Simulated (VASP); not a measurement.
All values below come from rev-vdW-DF2, VASP's PBE PAW potentials (set 64) (plane waves; VASP).

VASP input:

INCAR:
```
SYSTEM = InAs
PREC = Accurate
ENCUT = 520
EDIFF = 1E-7
NELM = 100
ALGO = Normal
LREAL = .FALSE.
LASPH = .TRUE.
ISMEAR = 0
SIGMA = 0.05
GGA = MK
PARAM1 = 0.1234568
PARAM2 = 0.7114
ZAB_VDW = -1.8867
LUSE_VDW = .TRUE.
AGGAC = 0.0
LMAXMIX = 4
LWAVE = .FALSE.
LCHARG = .FALSE.
LORBIT = 11
ICHARG = 11
```

File KPOINTS:
```
k-points along high-symmetry lines
15
Line-mode
Reciprocal
  0.000000   0.000000   0.000000 ! GAMMA
 -0.500000  -0.500000   0.000000 ! X

 -0.500000  -0.500000   0.000000 ! X
 -0.375000  -0.375000   0.250000 ! U

 -0.375000  -0.000000   0.375000 ! K
  0.000000   0.000000   0.000000 ! GAMMA

  0.000000   0.000000   0.000000 ! GAMMA
 -0.000000  -0.000000   0.500000 ! L

 -0.000000  -0.000000   0.500000 ! L
 -0.500000  -0.250000   0.250000 ! W

 -0.500000  -0.250000   0.250000 ! W
 -0.500000  -0.500000   0.000000 ! X
```

POSCAR:
```
InAs
1
    0.0000000000     3.0760408047     3.0760408047
    3.0760408047     0.0000000000     3.0760408047
    3.0760408047     3.0760408047     0.0000000000
In As
1 1
Direct
  0.0000000000   0.0000000000   0.0000000000
  0.2500000000   0.2500000000   0.2500000000
```

POTCAR, in this order: In_d As (PBE.64 set). Program: vasp_std. Read from the step before: CHGCAR.

Question: What will the output report for the number of irreducible k-points (NKPTS), largest plane-wave count, number of space-group operations, FFT grid (NGX, NGY, NGZ)?

Answer: 
- number of irreducible k-points (NKPTS): 90
- largest plane-wave count: 1588
- number of space-group operations: 24
- FFT grid (NGX, NGY, NGZ): 32 × 32 × 32

The compound is InAs in the zinc blende structure. It was relaxed first.
